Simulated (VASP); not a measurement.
# AgF: screened Coulomb integrals of an active space by constrained RPA

AgF, molecule in box, 2 atoms in the cell. PBE, constrained RPA for the effective Coulomb interaction; PAW potentials F_GW, Ag_GW (PBE set).

| Bond length | Target states | Screened Coulomb integral, mean over all pairs of target states (eV) | Bare Coulomb integral, mean over all pairs (eV) | Time (s) |
|---|---|---|---|---|
| 1.788 Å, 0.90 times that of the relaxed molecule | HOMO and LUMO | 7.74 | 9.86 | 130 |
| 1.986 Å, 1.00 times that of the relaxed molecule | HOMO-1 to LUMO | 8.10 | 12.01 | 140 |
| 2.284 Å, 1.15 times that of the relaxed molecule | HOMO-1 to LUMO | 8.21 | 13.50 | 165 |
| 2.582 Å, 1.30 times that of the relaxed molecule | HOMO-1 to LUMO | 7.99 | 13.96 | 225 |
| 2.979 Å, 1.50 times that of the relaxed molecule | HOMO-1 to LUMO | 7.58 | 14.06 | 441 |

Limits: the cutoff lies under the usual one of these potentials, so the numbers hold a basis-set error; the molecule sits in a small periodic box, and no larger one was tried; rows 2, 3, 4, 5: states of equal energy are mixed arbitrarily, so only means over all pairs are fixed, not single integrals; rows 2, 3, 4, 5: state 3 reaches far out, so the box's size bears on the integrals with it.

## Input of the first row

INCAR.step1:
```
ENCUT = 420
PREC = Accurate
ISMEAR = -1
SIGMA = 0.02
LASPH = T
EDIFF = 1E-7
GGA = PE
ALGO = Normal
NELM = 150
LWAVE = T
LCHARG = F
```

INCAR.step2, as INCAR.step1 but for:
```
- ALGO = Normal
- NELM = 150
+ ALGO = Exact
+ NELM = 1
+ NBANDS = 129
+ LOPTICS = T
```

INCAR.step3:
```
ENCUT = 420
PREC = Accurate
ISMEAR = -1
SIGMA = 0.02
LASPH = T
GGA = PE
ALGO = CRPA
NBANDS = 132
ENCUTGW = 90
PRECFOCK = Fast
LOCALIZED_BASIS = BLOCH
LWAVE = F
LCHARG = F
NCRPA_BANDS = 9 10
NTARGET_STATES = 9 10
```

KPOINTS:
```
k-points
0
Gamma
  1 1 1
```

POSCAR:
```
AgF
1.0
    7.0200000000      0.0000000000      0.0000000000
    0.0000000000      6.0500000000      0.0000000000
    0.0000000000      0.0000000000      6.2600000000
F Ag
1 1
Direct
    0.6083653900      0.4547471100      0.5608937700
    0.3916346100      0.5452528900      0.4391062300
```

Commands (each step's output is kept before the next begins):
```
cat potpaw_PBE.64/F_GW/POTCAR potpaw_PBE.64/Ag_GW/POTCAR > POTCAR
cp INCAR.step1 INCAR
mpirun -np 4 vasp_std > vasp.out
cp INCAR.step2 INCAR
mpirun -np 4 vasp_std > vasp.out
cp INCAR.step3 INCAR
mpirun -np 4 vasp_std > vasp.out
```

VASP 6.6.1 took 130 s on 4 cores (Intel Xeon Platinum 8488C (Sapphire Rapids)), a shared host.
